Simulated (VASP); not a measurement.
Crystal: PmO.

```
Pm O
1.0
     1.21141    0.69941    3.86516
    -1.21141    0.69941    3.86516
     0.00000   -1.39882    3.86516
Pm O
1 1
Direct
  0.50000 0.50000 0.50000
  0.00000 0.00000 0.00000
```

The cell comes from a database or a generator and needn't be the stable form of this composition.

Base run:

* Program: VASP 6.6.1
* Functional: PBEsol
* Potentials or basis: VASP PAW PBE potentials, release 64 (Pm, O)
* Cutoff: 520 eV
* k mesh: 9 × 9 × 9
* Occupations: gaussian, width 0.05 eV
* Spin: collinear spin, ferromagnetic start
* Starting moments: [4.0, 0.0] μB
* Fixed moment: 3 μB
* Hubbard terms: Pm f U = 8 eV

Its results: pressure 145.8 GPa; net moment 3.00 μB per cell; site moments Pm +3.44; O -0.37 μB.

**Question.** The run is repeated on the same cell with these changes: fixed moment from 3 μB to none; further incar settings from ALGO = Normal; EDIFF = 1e-06; NBANDS = 22 to ALGO = Normal; EDIFF = 1e-07; NBANDS = 22. What comes out?

**Answer.** Pressure 142.3 GPa; net moment 4.35 μB per cell; site moments Pm +4.29; O +0.01 μB.

Caveats: the magnetic or orbital state may not be the lowest; the pressure on the cell as given is tens of GPa; the PAW data sets were made with another functional, which shifts forces and pressure a little; the total moment is fixed, so each spin has its own Fermi level (some runs).

Run times: of two timed runs behind this (PBEsol+U single point; inputs of 2 atoms), the shorter needed 6.4 min of wall time and the longer 11 min, on one MPI rank of Intel Xeon Platinum 8259CL (Skylake/Cascade Lake). Launch command: `mpirun -np 1 vasp_std > vasp.out`. The hosts were shared with other jobs, which can slow a run.
